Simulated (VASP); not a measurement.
All values below come from r2SCAN meta-GGA, VASP's PBE PAW potentials (set 64) (plane waves; VASP 6.6.1).

The input files of a VASP run:

**INCAR**
```
# general
SYSTEM  = HfO2(111) slab
PREC    = Normal
ENCUT   = 450
LREAL   = .FALSE.   # projection in real space or not
LASPH   = .TRUE.

# electronic loop
EDIFF   = 1E-5
NELM    = 100   # most electronic steps
NELMIN  = 4
ALGO    = Normal
LMAXMIX = 6   # l cut-off of mixed one-centre charges
LMIXTAU = .TRUE.

# smearing
ISMEAR  = 0
SIGMA   = 0.05   # width (eV)

# functional
METAGGA = R2SCAN

# ions
IBRION  = 2   # conjugate gradients
NSW     = 50   # most ionic steps
ISIF    = 2   # forces and stress, cell fixed
EDIFFG  = -0.03   # ionic stop

# output
LWAVE   = .TRUE.
LCHARG  = .FALSE.

# other
LDIPOL  = .TRUE.
IDIPOL  = 3
DIPOL   = 0.5 0.5 0.5
```

File KPOINTS:
```
Automatic
0
G
 7 7 1
0 0 0
```

POSCAR:
```
HfO2(111) slab
1
    3.5596648409     0.0000000000    -0.0000000000
   -1.7798324204     3.0827605924     0.0000000000
   -0.0000000000    -0.0000000000    26.4903656764
O Hf
8 4
Direct
  0.3333330000   0.6666670000   0.3079950000
  0.0000000000   0.0000000000   0.4177120000
  0.6666670000   0.3333330000   0.3628530000
  0.6666670000   0.3333330000   0.5274290000
  0.3333330000   0.6666670000   0.4725710000
  0.3333330000   0.6666670000   0.6371470000
  0.0000000000   0.0000000000   0.5822880000
  0.6666670000   0.3333330000   0.6920050000
  0.0000000000   0.0000000000   0.3354240000
  0.6666670000   0.3333330000   0.4451410000
  0.3333330000   0.6666670000   0.5548590000
  0.0000000000   0.0000000000   0.6645760000
```

POTCAR, in this order: O Hf_pv (PBE.64 set). Program: vasp_std.

What VASP printed:

File OSZICAR:
```
...
DAV:   7    -0.272765415979E+03    0.17743E-03   -0.60251E-04   832   0.188E-01    0.311E-02
DAV:   8    -0.272766107631E+03   -0.69165E-03   -0.89674E-05   888   0.678E-02    0.962E-03
DAV:   9    -0.272766160932E+03   -0.53300E-04   -0.75340E-06   560   0.194E-02    0.942E-03
DAV:  10    -0.272765916487E+03    0.24444E-03   -0.16117E-05   524   0.306E-02    0.530E-03
DAV:  11    -0.272766033266E+03   -0.11678E-03   -0.61308E-06   516   0.175E-02    0.576E-03
DAV:  12    -0.272766044600E+03   -0.11334E-04   -0.22382E-06   488   0.106E-02    0.492E-03
DAV:  13    -0.272766073923E+03   -0.29323E-04   -0.33800E-06   504   0.144E-02    0.419E-03
DAV:  14    -0.272766061216E+03    0.12708E-04   -0.11069E-06   416   0.713E-03    0.420E-03
DAV:  15    -0.272766076316E+03   -0.15100E-04   -0.66014E-07   416   0.562E-03    0.412E-03
DAV:  16    -0.272766064186E+03    0.12130E-04   -0.65500E-07   416   0.555E-03    0.417E-03
DAV:  17    -0.272766068149E+03   -0.39638E-05   -0.77150E-07   416   0.604E-03
   7 F= -.27276607E+03 E0= -.27276607E+03  d E =-.667496E-03
       N       E                     dE             d eps       ncg     rms          rms(c)
DAV:   1    -0.272766274050E+03   -0.20986E-03   -0.10639E-01   832   0.172E+00    0.241E-01
DAV:   2    -0.272765627629E+03    0.64642E-03   -0.33777E-03   964   0.331E-01    0.118E-01
DAV:   3    -0.272766753835E+03   -0.11262E-02   -0.46925E-04  1008   0.173E-01    0.506E-02
DAV:   4    -0.272765620181E+03    0.11337E-02   -0.29358E-04   904   0.131E-01    0.361E-02
DAV:   5    -0.272766564939E+03   -0.94476E-03   -0.15443E-04   864   0.100E-01    0.277E-02
DAV:   6    -0.272765776327E+03    0.78861E-03   -0.16380E-04   768   0.102E-01    0.190E-02
DAV:   7    -0.272766508823E+03   -0.73250E-03   -0.11186E-04   768   0.822E-02    0.141E-02
DAV:   8    -0.272766402711E+03    0.10611E-03   -0.17155E-05   632   0.291E-02    0.559E-03
DAV:   9    -0.272766339449E+03    0.63261E-04   -0.32319E-06   528   0.122E-02    0.489E-03
DAV:  10    -0.272766382325E+03   -0.42876E-04   -0.26926E-06   468   0.117E-02    0.443E-03
DAV:  11    -0.272766369138E+03    0.13187E-04   -0.23976E-06   480   0.111E-02    0.440E-03
DAV:  12    -0.272766365606E+03    0.35323E-05   -0.62813E-07   416   0.556E-03
   8 F= -.27276637E+03 E0= -.27276637E+03  d E =-.964952E-03
       N       E                     dE             d eps       ncg     rms          rms(c)
DAV:   1    -0.272766522265E+03   -0.15313E-03   -0.16565E-01   832   0.208E+00    0.293E-01
DAV:   2    -0.272767173818E+03   -0.65155E-03   -0.47785E-03   868   0.360E-01    0.125E-01
DAV:   3    -0.272766719558E+03    0.45426E-03   -0.92651E-04   832   0.190E-01    0.670E-02
DAV:   4    -0.272767305360E+03   -0.58580E-03   -0.70047E-04   848   0.165E-01    0.277E-02
DAV:   5    -0.272766671721E+03    0.63364E-03   -0.51447E-04   776   0.148E-01    0.132E-02
DAV:   6    -0.272766895599E+03   -0.22388E-03   -0.10242E-04   720   0.645E-02    0.823E-03
DAV:   7    -0.272766910299E+03   -0.14700E-04   -0.30762E-05   672   0.385E-02    0.715E-03
DAV:   8    -0.272766807350E+03    0.10295E-03   -0.11374E-05   552   0.241E-02    0.548E-03
DAV:   9    -0.272766598335E+03    0.20901E-03   -0.18260E-05   552   0.301E-02    0.497E-03
DAV:  10    -0.272766894153E+03   -0.29582E-03   -0.12662E-05   512   0.271E-02    0.453E-03
DAV:  11    -0.272766872947E+03    0.21206E-04   -0.23465E-06   436   0.111E-02    0.426E-03
DAV:  12    -0.272766877567E+03   -0.46200E-05   -0.15087E-06   428   0.849E-03
   9 F= -.27276688E+03 E0= -.27276688E+03  d E =-.511961E-03
       N       E                     dE             d eps       ncg     rms          rms(c)
DAV:   1    -0.272766955231E+03   -0.82284E-04   -0.16676E-02   832   0.659E-01    0.931E-02
DAV:   2    -0.272767399534E+03   -0.44430E-03   -0.51313E-04   912   0.121E-01    0.400E-02
DAV:   3    -0.272766624393E+03    0.77514E-03   -0.17480E-04   772   0.918E-02    0.219E-02
DAV:   4    -0.272767120572E+03   -0.49618E-03   -0.11762E-04   720   0.756E-02    0.949E-03
DAV:   5    -0.272766959308E+03    0.16126E-03   -0.45791E-05   696   0.424E-02    0.575E-03
DAV:   6    -0.272767007243E+03   -0.47934E-04   -0.21946E-05   588   0.303E-02    0.467E-03
DAV:   7    -0.272767024959E+03   -0.17717E-04   -0.12343E-05   512   0.238E-02    0.445E-03
DAV:   8    -0.272767005582E+03    0.19378E-04   -0.47803E-06   508   0.151E-02    0.422E-03
DAV:   9    -0.272766987952E+03    0.17630E-04   -0.56519E-06   512   0.161E-02    0.424E-03
DAV:  10    -0.272767002278E+03   -0.14326E-04   -0.33779E-06   512   0.125E-02    0.416E-03
DAV:  11    -0.272766986364E+03    0.15914E-04   -0.50989E-07   416   0.466E-03    0.413E-03
DAV:  12    -0.272766988451E+03   -0.20877E-05   -0.10714E-07   416   0.226E-03
  10 F= -.27276699E+03 E0= -.27276699E+03  d E =-.622846E-03
       N       E                     dE             d eps       ncg     rms          rms(c)
DAV:   1    -0.272767013912E+03   -0.27549E-04   -0.66680E-02   832   0.132E+00    0.186E-01
DAV:   2    -0.272767532642E+03   -0.51873E-03   -0.19651E-03   892   0.231E-01    0.795E-02
DAV:   3    -0.272766652525E+03    0.88012E-03   -0.49923E-04   832   0.147E-01    0.429E-02
DAV:   4    -0.272767323105E+03   -0.67058E-03   -0.32151E-04   768   0.119E-01    0.177E-02
DAV:   5    -0.272766904504E+03    0.41860E-03   -0.17316E-04   728   0.840E-02    0.894E-03
DAV:   6    -0.272767189350E+03   -0.28485E-03   -0.63820E-05   704   0.530E-02    0.612E-03
DAV:   7    -0.272767151759E+03    0.37591E-04   -0.25025E-05   576   0.350E-02    0.552E-03
DAV:   8    -0.272766991263E+03    0.16050E-03   -0.10981E-05   512   0.242E-02    0.461E-03
DAV:   9    -0.272766879336E+03    0.11193E-03   -0.11549E-05   512   0.236E-02    0.452E-03
DAV:  10    -0.272767108966E+03   -0.22963E-03   -0.77315E-06   512   0.210E-02    0.430E-03
DAV:  11    -0.272767106133E+03    0.28336E-05   -0.13279E-06   416   0.788E-03
  11 F= -.27276711E+03 E0= -.27276711E+03  d E =-.740527E-03
       N       E                     dE             d eps       ncg     rms          rms(c)
DAV:   1    -0.272767123220E+03   -0.14254E-04   -0.11311E-02   832   0.543E-01    0.767E-02
DAV:   2    -0.272767658685E+03   -0.53547E-03   -0.36588E-04   912   0.106E-01    0.329E-02
DAV:   3    -0.272766789181E+03    0.86950E-03   -0.15051E-04   776   0.865E-02    0.184E-02
DAV:   4    -0.272767246911E+03   -0.45773E-03   -0.87519E-05   712   0.656E-02    0.829E-03
DAV:   5    -0.272767049299E+03    0.19761E-03   -0.35421E-05   680   0.383E-02    0.533E-03
DAV:   6    -0.272767082310E+03   -0.33011E-04   -0.18316E-05   560   0.280E-02    0.449E-03
DAV:   7    -0.272767110480E+03   -0.28169E-04   -0.99385E-06   512   0.206E-02    0.434E-03
DAV:   8    -0.272767123545E+03   -0.13065E-04   -0.26119E-06   480   0.106E-02    0.421E-03
DAV:   9    -0.272767025706E+03    0.97838E-04   -0.58356E-06   512   0.169E-02    0.422E-03
DAV:  10    -0.272767146148E+03   -0.12044E-03   -0.46084E-06   512   0.155E-02    0.415E-03
DAV:  11    -0.272767117016E+03    0.29132E-04   -0.66716E-07   416   0.552E-03    0.412E-03
DAV:  12    -0.272767120291E+03   -0.32749E-05   -0.11191E-07   416   0.220E-03
  12 F= -.27276712E+03 E0= -.27276712E+03  d E =-.754686E-03
       N       E                     dE             d eps       ncg     rms          rms(c)
DAV:   1    -0.272767268876E+03   -0.15186E-03   -0.10840E-01   832   0.159E+00    0.131E-01
DAV:   2    -0.272767493128E+03   -0.22425E-03   -0.25364E-03   900   0.251E-01    0.837E-02
DAV:   3    -0.272767176030E+03    0.31710E-03   -0.51273E-04   852   0.137E-01    0.525E-02
DAV:   4    -0.272766998247E+03    0.17778E-03   -0.39931E-04   884   0.117E-01    0.220E-02
DAV:   5    -0.272767453092E+03   -0.45484E-03   -0.28241E-04   796   0.907E-02    0.899E-03
DAV:   6    -0.272767331212E+03    0.12188E-03   -0.32408E-05   732   0.372E-02    0.587E-03
DAV:   7    -0.272767336309E+03   -0.50975E-05   -0.16444E-05   552   0.270E-02
  13 F= -.27276734E+03 E0= -.27276734E+03  d E =-.216018E-03
```

File OUTCAR:
```
------------------------ aborting loop because EDIFF is reached ----------------------------------------
  FORCE on cell =-STRESS in cart. coord.  units (eV):
  Direction    XX          YY          ZZ          XY          YZ          ZX
  --------------------------------------------------------------------------------------
  Total       -9.3534121     -9.3534145     -1.2409783     -0.0000000      0.0000000     -0.0000000
  in kB      -51.5517946    -51.5518084     -6.8397133     -0.0000000      0.0000000     -0.0000000
  external PRESSURE =     -36.6477721 kB  Pullay stress =       0.0000000 kB
  volume of cell :      290.69
      direct lattice vectors                 reciprocal lattice vectors
     3.559664841  0.000000000  0.000000000     0.280925324  0.162192290  0.000000000
    -1.779832420  3.082760592  0.000000000     0.000000000  0.324384580  0.000000000
     0.000000000  0.000000000 26.490365676     0.000000000  0.000000000  0.037749573
 POSITION                                       TOTAL-FORCE (eV/Angst)
 -----------------------------------------------------------------------------------
     -0.00000      2.05517      8.13714         0.000000      0.000000      0.011879
     -1.77983      3.08276     11.04398        -0.000000      0.000000      0.010319
      1.77983      1.02759      9.64831        -0.000000     -0.000000      0.008384
      1.77983      1.02759     13.98572        -0.000000      0.000000     -0.018854
     -0.00000      2.05517     12.50465        -0.000000     -0.000000      0.018854
     -0.00000      2.05517     16.84205         0.000000      0.000000     -0.008384
      0.00000      0.00000     15.44639         0.000000     -0.000000     -0.010319
      1.77983      1.02759     18.35323         0.000000     -0.000000     -0.011879
     -1.77983      3.08276      8.92146         0.000000     -0.000000      0.013918
      1.77983      1.02759     11.77889        -0.000000      0.000000      0.020331
     -0.00000      2.05517     14.71148         0.000000     -0.000000     -0.020331
      0.00000      0.00000     17.56891         0.000000      0.000000     -0.013918
 -----------------------------------------------------------------------------------
    total drift:                                0.000000      0.000000      0.000000
  FREE ENERGIE OF THE ION-ELECTRON SYSTEM (eV)
  ---------------------------------------------------
  free  energy   TOTEN  =      -272.7673363092 eV

  energy  without entropy=     -272.7673363092  energy(sigma->0) =     -272.76733631

 reached required accuracy - stopping structural energy minimisation
```
(Selected blocks of OUTCAR.)

### CONTCAR
```
HfO2(111) slab
   1.00000000000000
     3.5596648409000000    0.0000000000000000    0.0000000000000000
    -1.7798324204000000    3.0827605924000001    0.0000000000000000
     0.0000000000000000    0.0000000000000000   26.4903656763999997
  O               Hf
     8     4
Direct
     0.3333330000000032    0.6666669999999968    0.3071734046499984
     0.0000000000000000    1.0000000000000000    0.4169054678630906
     0.6666669999999968    0.3333330000000032    0.3642197486031736
     0.6666669999999968    0.3333330000000032    0.5279548734835553
     0.3333330000000032    0.6666669999999968    0.4720451265164449
     0.3333330000000032    0.6666669999999968    0.6357802513968264
     0.0000000000000000    0.0000000000000000    0.5830945321369094
     0.6666669999999968    0.3333330000000032    0.6928265953500016
     0.0000000000000000    1.0000000000000000    0.3367813063881603
     0.6666669999999968    0.3333330000000032    0.4446480457143281
     0.3333330000000032    0.6666669999999968    0.5553519542856716
     0.0000000000000000    0.0000000000000000    0.6632186936118397
```

At this cut-off the stress carries a Pulay error, which pulls relaxed volumes low.

The cell is a thin slab with vacuum, built from HfO2 (fluorite, the high-temperature cubic form, which is unstable at 0 K; the monoclinic form is the stable one): (111) face.
